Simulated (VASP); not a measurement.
These are PBE GGA with D3 dispersion (Becke-Johnson damping), VASP's PBE PAW potentials (set 64) (plane waves; VASP) values and carry that method's errors.

Input for VASP

### INCAR
```
# general
SYSTEM   =  Mg2Ge
PREC     =  Accurate
ENCUT    =  520
LREAL    =  .FALSE.   # projection in real space or not
LASPH    =  .TRUE.   # aspherical one-centre terms

# electronic loop
EDIFF    =  1E-7   # SCF stop (eV)
NELM     =  100   # most electronic steps
ALGO     =  Normal
LMAXMIX  =  4

# smearing
ISMEAR   =  0   # Gaussian
SIGMA    =  0.05

# functional
GGA      =  PE   # PBE
IVDW     =  12

# ions
ISIF     =  2

# output
LWAVE    =  .FALSE.
LCHARG   =  .FALSE.
```

POSCAR:
```
Mg2Ge
4.5107030
  0.0000000000   0.7071067412   0.7071067412
  0.7071067412   0.0000000000   0.7071067412
  0.7071067412   0.7071067412   0.0000000000
Mg Ge
2 1
direct
  0.2500000000   0.2500000000   0.2500000000
  0.7500000000   0.7500000000   0.7500000000
  0.0000000000   0.0000000000   0.0000000000
```

File KPOINTS:
```
Automatic mesh
0
Gamma
6 6 6
0 0 0
```

POTCAR, in this order: Mg Ge_d (PBE.64 set). Program: vasp_std.

Output

### OUTCAR
```
 ion  position               nearest neighbor table
   1  0.250  0.250  0.250-   3 2.76   3 2.76   3 2.76   3 2.76   2 3.19   2 3.19   2 3.19   2 3.19
                             2 3.19   2 3.19
   2  0.750  0.750  0.750-   3 2.76   3 2.76   3 2.76   3 2.76   1 3.19   1 3.19   1 3.19   1 3.19
                             1 3.19   1 3.19
   3  0.000  0.000  0.000-   2 2.76   2 2.76   2 2.76   1 2.76   1 2.76   1 2.76   2 2.76   1 2.76
  LATTYP: Found a face centered cubic cell.
 ALAT       =     6.3790969980
 Subroutine PRICEL returns:
 Original cell was already a primitive cell.
 Subroutine GETGRP returns: Found 48 space group operations
The static configuration has the point symmetry O_h .
The dynamic configuration has the point symmetry O_h .
 Subroutine INISYM returns: Found 48 space group operations
 Subroutine IBZKPT returns following result:
 Found     16 irreducible k-points:

 Following reciprocal coordinates:
            Coordinates               Weight
  0.000000  0.000000  0.000000      1.000000
  0.166667  0.000000  0.000000      8.000000
  0.333333  0.000000  0.000000      8.000000
  0.500000  0.000000  0.000000      4.000000
  0.166667  0.166667  0.000000      6.000000
  0.333333  0.166667  0.000000     24.000000
  0.500000  0.166667  0.000000     24.000000
 -0.333333  0.166667  0.000000     24.000000
 -0.166667  0.166667  0.000000     12.000000
  0.333333  0.333333  0.000000      6.000000
  0.500000  0.333333  0.000000     24.000000
 -0.333333  0.333333  0.000000     12.000000
  0.500000  0.500000  0.000000      3.000000
  0.500000  0.333333  0.166667     24.000000
 -0.333333  0.333333  0.166667     24.000000
 -0.333333  0.500000  0.166667     12.000000
   k-points           NKPTS =     16   k-points in BZ     NKDIM =     16   number of bands    NBANDS=     13
   number of dos      NEDOS =    301   number of ions     NIONS =      3
   total plane-waves  NPLWV =  46656
   dimension x,y,z NGX =    36 NGY =   36 NGZ =   36
   dimension x,y,z NGXF=    72 NGYF=   72 NGZF=   72
...
```

### OSZICAR
```
       N       E                     dE             d eps       ncg     rms          rms(c)
DAV:   1     0.820560679493E+02    0.82056E+02   -0.91006E+03   436   0.241E+03
DAV:   2     0.235627520774E+01   -0.79700E+02   -0.76037E+02   426   0.449E+02
DAV:   3    -0.851445686000E+01   -0.10871E+02   -0.10596E+02   526   0.105E+02
DAV:   4    -0.881477515182E+01   -0.30032E+00   -0.30025E+00   461   0.180E+01
DAV:   5    -0.882120704216E+01   -0.64319E-02   -0.64316E-02   524   0.295E+00    0.327E+00
DAV:   6    -0.841635935132E+01    0.40485E+00   -0.57325E-01   526   0.434E+00    0.172E+00
DAV:   7    -0.833270214713E+01    0.83657E-01   -0.29520E-01   506   0.380E+00    0.541E-01
DAV:   8    -0.833361401733E+01   -0.91187E-03   -0.18124E-02   511   0.235E+00    0.126E-01
DAV:   9    -0.833353414849E+01    0.79869E-04   -0.14607E-03   501   0.729E-01    0.290E-02
DAV:  10    -0.833355091470E+01   -0.16766E-04   -0.11745E-04   461   0.902E-02    0.117E-02
DAV:  11    -0.833355591604E+01   -0.50013E-05   -0.17418E-05   466   0.524E-02    0.423E-03
DAV:  12    -0.833355599751E+01   -0.81469E-07   -0.31004E-06   521   0.203E-02    0.110E-03
DAV:  13    -0.833355582718E+01    0.17033E-06   -0.19550E-07   438   0.346E-03    0.516E-04
DAV:  14    -0.833355576833E+01    0.58847E-07   -0.10111E-08   278   0.136E-03
   1 F= -.92296095E+01 E0= -.92295496E+01  d E =-.119924E-03
```

### OUTCAR
```
------------------------ aborting loop because EDIFF is reached ----------------------------------------
 Edisp (eV)   -0.89605
  FORCE on cell =-STRESS in cart. coord.  units (eV):
  Direction    XX          YY          ZZ          XY          YZ          ZX
  --------------------------------------------------------------------------------------
  Total      -0.62803    -0.62803    -0.62803     0.00000     0.00000    -0.00000
  in kB     -15.50496   -15.50496   -15.50496     0.00000     0.00000    -0.00000
  external pressure =      -15.50 kB  Pullay stress =        0.00 kB
  volume of cell :       64.90
      direct lattice vectors                 reciprocal lattice vectors
     0.000000000  3.189548499  3.189548499    -0.156761999  0.156761999  0.156761999
     3.189548499  0.000000000  3.189548499     0.156761999 -0.156761999  0.156761999
     3.189548499  3.189548499  0.000000000     0.156761999  0.156761999 -0.156761999
  FREE ENERGIE OF THE ION-ELECTRON SYSTEM (eV)
  ---------------------------------------------------
  free  energy   TOTEN  =        -9.2296095490 eV

  energy  without entropy=       -9.2294896250  energy(sigma->0) =       -9.22954959
```
(Selected blocks of OUTCAR.)

The compound is Mg2Ge in the antifluorite structure. This cell is one point of a volume scan, at 1.03 of the reference volume.
